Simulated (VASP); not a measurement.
Level of theory: RPBE GGA, VASP's PBE PAW potentials (set 64) (plane waves; VASP).

A VASP calculation is set up with these files.

### POSCAR
```
TlCl
1
    3.8400000000     0.0000000000     0.0000000000
    0.0000000000     3.8400000000     0.0000000000
    0.0000000000     0.0000000000     3.8400000000
Tl Cl
1 1
Direct
  0.0000000000   0.0000000000   0.0000000000
  0.5000000000   0.5000000000   0.5000000000
```

KPOINTS:
```
kpoints
0
G
 6 6 6
0 0 0
```

### INCAR
```
SYSTEM = TlCl
IBRION = 2   # conjugate gradients
ALGO = Normal   # blocked Davidson
LCHARG = F
EDIFF = 1E-6   # SCF stop (eV)
LREAL = F
LMAXMIX = 4
NSW = 60   # most ionic steps
ISIF = 3   # ions, shape and volume
NELM = 100   # most electronic steps
LASPH = T   # aspherical one-centre terms
EDIFFG = -0.01
ISMEAR = 0
LWAVE = F
PREC = Accurate
ENCUT = 520
SIGMA = 0.05   # width (eV)
GGA = RP   # RPBE
```

POTCAR, in this order: Tl_d Cl (PBE.64 set). Program: vasp_std.

Problem. What will the output report for the number of irreducible k-points (NKPTS), largest plane-wave count, number of space-group operations, FFT grid (NGX, NGY, NGZ)?

Solution. 
```json
{
  "number of irreducible k-points (NKPTS)": "20",
  "largest_plane_wave_count": "1568",
  "number_of_space_group_operations": "48",
  "FFT grid (NGX, NGY, NGZ)": "30 × 30 × 30"
}
```

The compound is TlCl in the CsCl type structure. This run relaxes it. Symmetry was kept, so distortions that lower it aren't found.
